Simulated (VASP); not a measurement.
All values below come from r2SCAN meta-GGA, VASP's PBE PAW potentials (set 64) (plane waves; VASP).

The input files of a VASP run:

### KPOINTS
```
Automatic mesh
0
Gamma
8 8 6
0 0 0
```

**POSCAR**
```
Fe2Si
1
    3.9009064681     0.0000000000     0.0000000000
   -1.9504532340     3.3782839858     0.0000000000
   -0.0000000000     0.0000000000     4.8210766379
Fe Si
4 2
Direct
  0.3333330000   0.6666670000   0.6789177671
  0.6666670000   0.3333330000   0.3210822329
  0.0000000000   0.0000000000   0.5000000000
  0.0000000000   0.0000000000   0.0000000000
  0.6666670000   0.3333330000   0.8193797969
  0.3333330000   0.6666670000   0.1806202031
```

INCAR:
```
SYSTEM = Fe2Si
PREC = Accurate
ENCUT = 400
EDIFF = 1E-6
NELM = 100
ALGO = Normal
LREAL = .FALSE.
LASPH = .TRUE.
ISMEAR = 1
SIGMA = 0.1
METAGGA = R2SCAN
LMIXTAU = .TRUE.
LMAXMIX = 4
ISPIN = 2
LORBIT = 10
LWAVE = .FALSE.
LCHARG = .FALSE.
IBRION = 2
ISIF = 3
NSW = 60
EDIFFG = -0.02
```

POTCAR, in this order: Fe Si (PBE.64 set). Program: vasp_std. The INCAR's line for the spin-polarised start is left out here.

The run starts ferrimagnetic, with the Fe at the origin antiparallel to the other three, and stays so. Other magnetic orders aren't compared here.

**Question.** What does the run give for the energy per atom (σ→0), cell moment, band gap (on the k-mesh)?

**Answer.** 
```json
{
 "energy per atom (σ→0)": "-12.699 eV/atom",
 "cell_moment": "4.01 μB",
 "band gap (on the k-mesh)": "none (metal, semimetal or under 0.01 eV)"
}
```

File OSZICAR:
```
...
DAV:   1    -0.761939343908E+02   -0.47435E-04   -0.20320E-03  5628   0.440E-01    0.554E-02
DAV:   2    -0.761939203509E+02    0.14040E-04   -0.44715E-04  7478   0.311E-01    0.581E-02
DAV:   3    -0.761939377581E+02   -0.17407E-04   -0.35808E-04  7962   0.341E-01    0.739E-02
DAV:   4    -0.761939033332E+02    0.34425E-04   -0.14934E-04  9000   0.222E-01    0.153E-02
DAV:   5    -0.761939047842E+02   -0.14510E-05   -0.16116E-05  7854   0.803E-02    0.197E-02
DAV:   6    -0.761939031901E+02    0.15941E-05   -0.63439E-06  6506   0.671E-02    0.662E-03
DAV:   7    -0.761939034662E+02   -0.27612E-06   -0.22462E-06  3288   0.211E-02
   3 F= -.76193903E+02 E0= -.76194092E+02  d E =-.174887E-03  mag=     4.0064
```

The structure comes from a computed database's Fe2Si entry (P-3m1); how it stands against other phases isn't given here. This run relaxes it. Symmetry was kept, so distortions that lower it aren't found. The start is the result of an earlier pass.
